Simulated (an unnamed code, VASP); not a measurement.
**AgPd (Ag-Pd stack, (111) layers) in two plane-wave programs**

Wanted: the spread between two codes on one cell, functional and k mesh. The cell is taken from a series of runs on this material, whose earlier steps may have relaxed, scaled, displaced or heated it; both programs get it as it stands.

Method: plane waves, with VASP 6.6.1 beside it; PBEsol, in the unnamed code.

### 1. The starting structure

The cell holds 2 atoms: 1 Ag and 1 Pd. Its edges and angles: a = 2.722 Å, b = 2.722 Å, c = 28.292 Å, α = 90.0°, β = 90.0°, γ = 120.0°. It derives from AgPd. Vacuum lies along c.

Coordinates:

```cif
data_structure
_symmetry_space_group_name_H-M 'P 1'
_symmetry_Int_Tables_number 1
_cell_length_a 2.7218
_cell_length_b 2.7218
_cell_length_c 28.2918
_cell_angle_alpha 90.000
_cell_angle_beta 90.000
_cell_angle_gamma 120.000
_cell_volume 181.51
loop_
_atom_site_label
_atom_site_type_symbol
_atom_site_fract_x
_atom_site_fract_y
_atom_site_fract_z
_atom_site_occupancy
Ag1 Ag 0.00000 0.00000 0.19351 1
Pd2 Pd 0.33333 0.66667 0.27468 1
```

### 2. VASP: zone-centre phonons, PBEsol

Second derivatives magnify differences that forces hide, and they need a tight electronic threshold.

Lines of VASP's logs that name or quote its potential files are left out.

Contents of INCAR:

```
SYSTEM = AgPd
PREC = Accurate
ENCUT = 500
EDIFF = 1E-08
NELM = 120
ISMEAR = 1
SIGMA = 0.2
LREAL = .FALSE.
ALGO = Normal
GGA = PS
NBANDS = 16
LASPH = .TRUE.
LORBIT = 11
LWAVE = .FALSE.
LCHARG = .FALSE.
ISIF = 2
IBRION = 8
GGA_COMPAT = .FALSE.
NELMDL = -8
KPAR = 2
```

Contents of POSCAR:

```
AgPd
1.0
    2.7218240269     -0.0000028565      0.0000000000
   -1.3609095397      2.3571701802      0.0000000000
    0.0000000000      0.0000000000     28.2917840871
Ag Pd
1 1
Direct
    0.0000000000      0.0000000000      0.1935123776
    0.3333333333      0.6666666667      0.2746761947
```

Contents of KPOINTS:

```
Automatic mesh
0
Gamma
6 6 1
0 0 0
```

Potentials, in the order of the species: Ag and Pd (PBE family, release 64).

The run is started by

```bash
$ mpirun -np 2 vasp_std
```

Numbers of over 12 decimals in the logs are rounded to 6 here.

The log of the run:

```text
[banner, memory and clock lines left out]
running    2 mpi-ranks, on    1 nodes
 distrk:  each k-point on    1 cores,    2 groups
 distr:  one band on    1 cores,    1 groups

 POSCAR found type information on POSCAR AgPd
 POSCAR found :  2 types and       2 ions
|                                                                             |
|               ----> ADVICE to this user running VASP <----                  |
|                                                                             |
|     You enforced a specific xc type in the INCAR file but a different       |
|     [... a line on the potential file left out ...]
|     I HOPE YOU KNOW WHAT YOU ARE DOING!                                     |
|                                                                             |

 LDA part: xc-table for (Slater+PW92), standard interpolation
 POSCAR, INCAR and KPOINTS ok, starting setup
 FFT: planning ... GRIDC
 FFT: planning ... GRID_SOFT
 FFT: planning ... GRID
 WAVECAR not read
 entering main loop
       N       E                     dE             d eps       ncg     rms          rms(c)
DAV:   1     0.126844886676E+03    0.12684E+03   -0.77075E+03   224   0.943E+02
DAV:   2    -0.569248676286E+01   -0.13254E+03   -0.12610E+03   320   0.200E+02
DAV:   3    -0.901658913714E+01   -0.33241E+01   -0.33102E+01   232   0.425E+01
DAV:   4    -0.905374603200E+01   -0.37157E-01   -0.37155E-01   368   0.421E+00
DAV:   5    -0.905390151286E+01   -0.15548E-03   -0.15548E-03   256   0.230E-01
DAV:   6    -0.905390900695E+01   -0.74941E-05   -0.74938E-05   352   0.336E-02
DAV:   7    -0.905390919315E+01   -0.18620E-06   -0.18632E-06   288   0.343E-03
DAV:   8    -0.905390920565E+01   -0.12498E-07   -0.12874E-07   288   0.534E-04    0.862E+00
DAV:   9    -0.858024918868E+01    0.47366E+00   -0.60170E+00   232   0.343E+01    0.689E+00
DAV:  10    -0.847391680406E+01    0.10633E+00   -0.35454E+00   280   0.182E+01    0.348E+00
DAV:  11    -0.829117864575E+01    0.18274E+00   -0.73506E-01   264   0.127E+01    0.153E+00
DAV:  12    -0.828612235121E+01    0.50563E-02   -0.70684E-02   248   0.315E+00    0.530E-01
DAV:  13    -0.828168262467E+01    0.44397E-02   -0.14176E-02   264   0.133E+00    0.204E-01
DAV:  14    -0.828176799197E+01   -0.85367E-04   -0.54406E-03   248   0.861E-01    0.208E-01
[...]
DAV:  24    -0.828132885598E+01   -0.64136E-05   -0.17445E-07   232   0.182E-03    0.281E-04
DAV:  25    -0.828133389999E+01   -0.50440E-05   -0.25048E-07   264   0.101E-03    0.357E-04
DAV:  26    -0.828133565093E+01   -0.17509E-05   -0.63928E-08   256   0.559E-04    0.184E-04
DAV:  27    -0.828133586807E+01   -0.21713E-06   -0.33995E-09   240   0.176E-04    0.146E-04
DAV:  28    -0.828133600546E+01   -0.13740E-06   -0.25162E-09   248   0.288E-04    0.942E-05
DAV:  29    -0.828133603112E+01   -0.25656E-07   -0.35668E-10   184   0.120E-04    0.452E-05
DAV:  30    -0.828133604204E+01   -0.10926E-07   -0.12783E-10   208   0.922E-05    0.134E-05
DAV:  31    -0.828133604503E+01   -0.29893E-08    0.12360E-11   232   0.209E-05
   1 F= -.82813360E+01 E0= -.82755755E+01  d E =-.172815E-01
 Linear response reoptimize wavefunctions to high precision
DAV:   1    -0.828133604828E+01   -0.32496E-08    0.86552E-12   216   0.262E-05
DAV:   2    -0.828133604825E+01    0.34561E-10    0.31136E-11   176   0.572E-06
 Linear response DOF=           4
 Linear response progress:
  Degree of freedom:   1/  4
       N       E                     dE             d eps       ncg     rms          rms(c)
RMM:   1    -0.282157558318E+00   -0.28216E+00   -0.19499E-01  1126   0.359E+00
RMM:   2    -0.281217741238E+00    0.93982E-03   -0.16339E-03   960   0.337E-01    0.739E-02
RMM:   3    -0.280665005144E+00    0.55274E-03   -0.16028E-04   963   0.816E-02    0.390E-02
RMM:   4    -0.280197576443E+00    0.46743E-03   -0.25275E-04  1035   0.953E-02    0.709E-03
RMM:   5    -0.280134035870E+00    0.63541E-04   -0.49901E-06  1012   0.156E-02    0.290E-03
RMM:   6    -0.280065481854E+00    0.68554E-04   -0.91185E-07  1075   0.566E-03    0.111E-03
RMM:   7    -0.280064271079E+00    0.12108E-05   -0.27714E-08  1106   0.119E-03    0.403E-04
RMM:   8    -0.280060871708E+00    0.33994E-05   -0.10579E-08  1070   0.521E-04    0.834E-05
RMM:   9    -0.280058988371E+00    0.18833E-05   -0.11764E-08  1099   0.131E-04    0.137E-05
RMM:  10    -0.280058935808E+00    0.52563E-07   -0.13959E-08  1133   0.270E-05    0.828E-06
RMM:  11    -0.280058988238E+00   -0.52430E-07   -0.30959E-09  1118   0.134E-05    0.356E-06
RMM:  12    -0.280059003771E+00   -0.15533E-07   -0.19139E-09  1097   0.954E-06    0.164E-06
RMM:  13    -0.280059020517E+00   -0.16746E-07   -0.68716E-10  1040   0.807E-06    0.480E-07
RMM:  14    -0.280059026755E+00   -0.62380E-08   -0.76572E-10   880   0.743E-06    0.152E-07
 first order change of Fermi-energy   0.98632E-04
 force on displaced ion       1 direction 1 :  -0.697   0.000  -0.000
 Linear response progress:
  Degree of freedom:   2/  4
       N       E                     dE             d eps       ncg     rms          rms(c)
RMM:   1    -0.351100925931E+00   -0.35110E+00   -0.21273E-01   405   0.379E+00
RMM:   2    -0.349147145866E+00    0.19538E-02   -0.27773E-03   340   0.415E-01    0.186E-01
RMM:   3    -0.350018373495E+00   -0.87123E-03   -0.11597E-03   381   0.218E-01    0.290E-01
RMM:   4    -0.349148663321E+00    0.86971E-03   -0.83090E-04   373   0.189E-01    0.918E-02
RMM:   5    -0.349386295439E+00   -0.23763E-03   -0.14365E-04   383   0.800E-02    0.256E-02
RMM:   6    -0.349313786155E+00    0.72509E-04   -0.94505E-06   378   0.203E-02    0.549E-03
RMM:   7    -0.349268037247E+00    0.45749E-04   -0.66510E-07   386   0.634E-03    0.184E-03
RMM:   8    -0.349251721129E+00    0.16316E-04   -0.54824E-08   382   0.160E-03    0.383E-04
RMM:   9    -0.349246820277E+00    0.49009E-05   -0.50405E-09   388   0.404E-04    0.170E-04
RMM:  10    -0.349244455639E+00    0.23646E-05   -0.38862E-09   397   0.205E-04    0.749E-05
RMM:  11    -0.349243571484E+00    0.88415E-06   -0.46526E-09   402   0.194E-04    0.481E-05
RMM:  12    -0.349243317455E+00    0.25403E-06   -0.13109E-08   412   0.234E-04    0.214E-05
RMM:  13    -0.349243197247E+00    0.12021E-06    0.43742E-10   404   0.620E-05    0.120E-05
RMM:  14    -0.349243287950E+00   -0.90703E-07   -0.22774E-09   407   0.459E-05    0.818E-06
RMM:  15    -0.349243314849E+00   -0.26900E-07   -0.52484E-09   406   0.315E-05    0.471E-06
RMM:  16    -0.349243315856E+00   -0.10068E-08   -0.66583E-09   402   0.216E-05    0.280E-06
 first order change of Fermi-energy   0.79928E+00
 force on displaced ion       1 direction 3 :   0.000   0.000  -4.952
 Linear response progress:
  Degree of freedom:   3/  4
       N       E                     dE             d eps       ncg     rms          rms(c)
RMM:   1    -0.237432715177E+00   -0.23743E+00   -0.22125E-01  1073   0.320E+00
RMM:   2    -0.238015869718E+00   -0.58315E-03   -0.32861E-03   968   0.404E-01    0.761E-02
RMM:   3    -0.237584987124E+00    0.43088E-03   -0.10900E-04   962   0.769E-02    0.436E-02
RMM:   4    -0.237114679682E+00    0.47031E-03   -0.23516E-04  1005   0.829E-02    0.111E-02
RMM:   5    -0.237115264457E+00   -0.58478E-06   -0.32280E-06   996   0.136E-02    0.112E-02
RMM:   6    -0.237123546361E+00   -0.82819E-05   -0.10063E-06  1028   0.563E-03    0.139E-02
RMM:   7    -0.237016377398E+00    0.10717E-03   -0.29707E-05  1256   0.293E-02    0.734E-03
RMM:   8    -0.237009500898E+00    0.68765E-05   -0.42298E-07  1099   0.365E-03    0.611E-03
RMM:   9    -0.237008048026E+00    0.14529E-05   -0.46639E-07  1087   0.122E-03    0.536E-03
RMM:  10    -0.237011431423E+00   -0.33834E-05   -0.25342E-06  1300   0.699E-03    0.933E-04
RMM:  11    -0.237012088366E+00   -0.65694E-06    0.28141E-06  1121   0.107E-03    0.405E-04
RMM:  12    -0.237012748586E+00   -0.66022E-06   -0.30498E-07  1144   0.389E-04    0.259E-04
RMM:  13    -0.237013099310E+00   -0.35072E-06   -0.28644E-07  1092   0.404E-04    0.273E-05
RMM:  14    -0.237013191860E+00   -0.92550E-07   -0.69428E-07  1189   0.128E-04    0.571E-06
RMM:  15    -0.237013174858E+00    0.17002E-07    0.15164E-07  1118   0.251E-05    0.485E-06
RMM:  16    -0.237013132270E+00    0.42588E-07    0.53849E-08  1092   0.202E-05    0.692E-06
RMM:  17    -0.237013121948E+00    0.10321E-07    0.40823E-08  1036   0.110E-05    0.325E-06
RMM:  18    -0.237013120640E+00    0.13087E-08   -0.24187E-10  1029   0.928E-06    0.143E-06
 first order change of Fermi-energy   0.20551E-03
 force on displaced ion       2 direction 1 :  -0.684   0.000  -0.000
 Linear response progress:
  Degree of freedom:   4/  4
       N       E                     dE             d eps       ncg     rms          rms(c)
RMM:   1    -0.311541337956E+00   -0.31154E+00   -0.24601E-01   400   0.337E+00
RMM:   2    -0.311873091698E+00   -0.33175E-03   -0.44182E-03   337   0.458E-01    0.221E-01
RMM:   3    -0.312467608424E+00   -0.59452E-03   -0.45163E-04   380   0.143E-01    0.169E-01
RMM:   4    -0.312417653296E+00    0.49955E-04   -0.89011E-04   385   0.188E-01    0.213E-01
RMM:   5    -0.312722154033E+00   -0.30450E-03   -0.49946E-04   380   0.147E-01    0.200E-02
RMM:   6    -0.312712642786E+00    0.95112E-05   -0.66416E-06   380   0.175E-02    0.971E-03
RMM:   7    -0.312605241169E+00    0.10740E-03   -0.14651E-06   374   0.795E-03    0.325E-03
RMM:   8    -0.312581511177E+00    0.23730E-04   -0.14164E-07   382   0.267E-03    0.421E-04
RMM:   9    -0.312576031013E+00    0.54802E-05   -0.97542E-09   386   0.530E-04    0.307E-04
RMM:  10    -0.312575045896E+00    0.98512E-06   -0.11223E-08   395   0.437E-04    0.199E-04
RMM:  11    -0.312574564706E+00    0.48119E-06   -0.14043E-08   397   0.343E-04    0.772E-05
RMM:  12    -0.312576090409E+00   -0.15257E-05   -0.18747E-08   409   0.264E-04    0.362E-05
RMM:  13    -0.312575836796E+00    0.25361E-06   -0.84273E-09   409   0.769E-05    0.229E-05
RMM:  14    -0.312575687158E+00    0.14964E-06   -0.12010E-08   414   0.974E-05    0.125E-05
RMM:  15    -0.312575714543E+00   -0.27385E-07   -0.11524E-08   408   0.451E-05    0.574E-06
RMM:  16    -0.312575729425E+00   -0.14881E-07   -0.16990E-08   413   0.359E-05    0.427E-06
RMM:  17    -0.312575649932E+00    0.79493E-07   -0.16713E-08   402   0.248E-05    0.432E-06
RMM:  18    -0.312575715601E+00   -0.65670E-07   -0.11561E-08   376   0.159E-05    0.110E-06
RMM:  19    -0.312575723921E+00   -0.83199E-08   -0.47079E-09   369   0.128E-05    0.773E-07
 first order change of Fermi-energy  -0.79809E+00
 force on displaced ion       2 direction 3 :   0.000   0.000  -4.960
 Linear response finished
```

OUTCAR, selected parts (step 2):

```text
ion  position               nearest neighbor table
   1  0.000  0.000  0.194-   2 2.78   2 2.78   2 2.78
   2  0.333  0.667  0.275-   1 2.78   1 2.78   1 2.78

  LATTYP: Found a hexagonal cell.
 ALAT       =     2.7218240269
 C/A-ratio  =    10.3944207294

 Subroutine GETGRP returns: Found  6 space group operations
 (whereof  6 operations were pure point group operations)

The static configuration has the point symmetry C_3v.

 Found      7 irreducible k-points:

   k-points           NKPTS =      7   k-points in BZ     NKDIM =      7   number of bands    NBANDS=     16

   dimension x,y,z NGX =    20 NGY =   20 NGZ =  210
   dimension x,y,z NGXF=    40 NGYF=   40 NGZF=  420

   ENCUT  =  500.0 eV  36.75 Ry    6.06 a.u.   4.96  4.96 51.58*2*pi/ulx,y,z

   NELECT =      21.0000    total number of electrons

 k-points in reciprocal lattice and weights: Automatic mesh
   0.00000000  0.00000000  0.00000000       0.028
   0.16666667  0.00000000  0.00000000       0.167
   0.33333333  0.00000000  0.00000000       0.167
   0.50000000  0.00000000  0.00000000       0.083
   0.16666667  0.16666667  0.00000000       0.167
   0.33333333  0.16666667  0.00000000       0.333
   0.33333333  0.33333333  0.00000000       0.056

 average (electrostatic) potential at core
       1 -81.2681       2 -82.3252

  Total       -0.0304043     -0.0304043      0.0995946      0.0000000     -0.0000000     -0.0000000
  in kB       -0.2683708     -0.2683708      0.8790937      0.0000000     -0.0000000     -0.0000000
  external PRESSURE =       0.1141174 kB  Pullay stress =       0.0000000 kB

  energy-cutoff  :      500.00
  volume of cell :      181.51
      direct lattice vectors                 reciprocal lattice vectors
     2.721824027 -0.000002857  0.000000000     0.367400903  0.212118496  0.000000000
    -1.360909540  2.357170180  0.000000000     0.000000445  0.424237764  0.000000000
     0.000000000  0.000000000 28.291784087     0.000000000  0.000000000  0.035345951

 POSITION                                       TOTAL-FORCE (eV/Angst)
 -----------------------------------------------------------------------------------
      0.00000      0.00000      5.47481        -0.000000      0.000000     -0.048539
      0.00000      1.57145      7.77108         0.000000      0.000000      0.048539
 -----------------------------------------------------------------------------------
    total drift:                                0.000000     -0.000000      0.000743

 Eigenvectors and eigenvalues of the dynamical matrix
 ----------------------------------------------------

   1 f  =    4.755263 THz    29.878198 2PiTHz  158.618499 cm-1    19.666179 meV
             X         Y         Z           dx          dy          dz
      0.000000  0.000000  5.474810     0.000000    0.000000   -0.704428
      0.000002  1.571446  7.771080    -0.000000    0.000000    0.709776

   2 f  =    1.775197 THz    11.153893 2PiTHz   59.214206 cm-1     7.341623 meV
             X         Y         Z           dx          dy          dz
      0.000000  0.000000  5.474810     0.381838   -0.596150    0.000000
      0.000002  1.571446  7.771080    -0.380926    0.594727    0.000000

   3 f  =    1.775197 THz    11.153893 2PiTHz   59.214206 cm-1     7.341623 meV
             X         Y         Z           dx          dy          dz
      0.000000  0.000000  5.474810    -0.596150   -0.381838   -0.000000
      0.000002  1.571446  7.771080     0.594727    0.380926    0.000000

   4 f/i=    0.001916 THz     0.012036 2PiTHz    0.063895 cm-1     0.007922 meV
             X         Y         Z           dx          dy          dz
      0.000000  0.000000  5.474810    -0.000000   -0.000000    0.709776
      0.000002  1.571446  7.771080     0.000000    0.000000    0.704428

   5 f/i=    0.008120 THz     0.051021 2PiTHz    0.270863 cm-1     0.033583 meV
             X         Y         Z           dx          dy          dz
      0.000000  0.000000  5.474810     0.652818    0.269504   -0.000000
      0.000002  1.571446  7.771080     0.654381    0.270149    0.000000

   6 f/i=    0.008120 THz     0.051021 2PiTHz    0.270863 cm-1     0.033583 meV
             X         Y         Z           dx          dy          dz
      0.000000  0.000000  5.474810     0.269504   -0.652818   -0.000000
      0.000002  1.571446  7.771080     0.270149   -0.654381    0.000000

 ELASTIC MODULI CONTR FROM IONIC RELAXATION (kBar)
 Direction    XX          YY          ZZ          XY          YZ          ZX
 --------------------------------------------------------------------------------
 XX         -59.5607    -40.5962   -106.8665      0.0000     15.3533      0.0000
 YY         -40.5962    -59.5607   -106.8665      0.0000    -15.3533     -0.0000
 ZZ        -106.8665   -106.8665   -228.0511      0.0000     -0.0000     -0.0000
 XY           0.0000      0.0000      0.0000     -9.4823     -0.0000      3.5817
 YZ          15.3533    -15.3533     -0.0000     -0.0000    -24.8594      0.0000
 ZX           0.0000     -0.0000     -0.0000      3.5817      0.0000     -1.3529
 --------------------------------------------------------------------------------
```

(Continued in part 2 of 2.)

[Lines on the potential files, build, host, timing and source positions are cut from VASP's logs without a mark.]

[Logs are printed without paths, hosts, clocks, repeated set-up lines and the standing remarks that a program may print on its own settings, such as how far it seeks lower states.]

[Hosts, paths, dates, database ids (printed as entryN), source tags and the programs' standing remarks are cut or masked in the printed files.]

[VASP runs that did not converge can be left out without a line of their own.]
